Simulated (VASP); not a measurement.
VASP runs on MgB2 (AlB2 type) share one base input (PBE GGA, plane waves, VASP's PBE PAW potentials (set 64)) and change the settings named in each case.

File KPOINTS:
```
Automatic mesh
0
Gamma
10 10 8
0 0 0
```

INCAR:
```
SYSTEM  =  MgB2
PREC  =  Accurate; ENCUT  =  700; LREAL  =  .FALSE.
LASPH  =  .TRUE.
EDIFF  =  1E-7; NELM  =  100; ALGO  =  Normal
ISMEAR  =  1; SIGMA  =  0.1
GGA  =  PE
ISIF  =  2
LWAVE  =  .FALSE.; LCHARG  =  .FALSE.
```

**POSCAR**
```
MgB2
1
    1.5450000000    -2.6760180000     0.0000000000
    1.5450000000     2.6760180000     0.0000000000
    0.0000000000     0.0000000000     3.5200000000
Mg B
1 2
Direct
  0.0000000000   0.0000000000   0.0000000000
  0.3333330000   0.6666670000   0.5000000000
  0.6666670000   0.3333330000   0.5000000000
```

POTCAR, in this order: Mg B (PBE.64 set). Program: vasp_std.

```json
[
 {"change": "base run", "electronic steps": "13"},
 {"change": "NBANDS = 5, NEDOS = 601", "electronic steps": "13"},
 {"change": "NBANDS = 6, NEDOS = 601", "electronic steps": "13"},
 {"change": "NBANDS = 8, NEDOS = 601", "electronic steps": "13"},
 {"change": "NBANDS = 12, NEDOS = 601", "electronic steps": "13"},
 {"change": "NBANDS = 20, NEDOS = 601", "electronic steps": "13"},
 {"change": "NBANDS = 36, NEDOS = 601", "electronic steps": "13"},
 {"change": "NBANDS = 68, NEDOS = 601", "electronic steps": "12"},
 {"change": "NBANDS = 132, NEDOS = 601", "electronic steps": "12"}
]
```

The compound is MgB2 in the AlB2 type structure. The cell was not relaxed at this level.
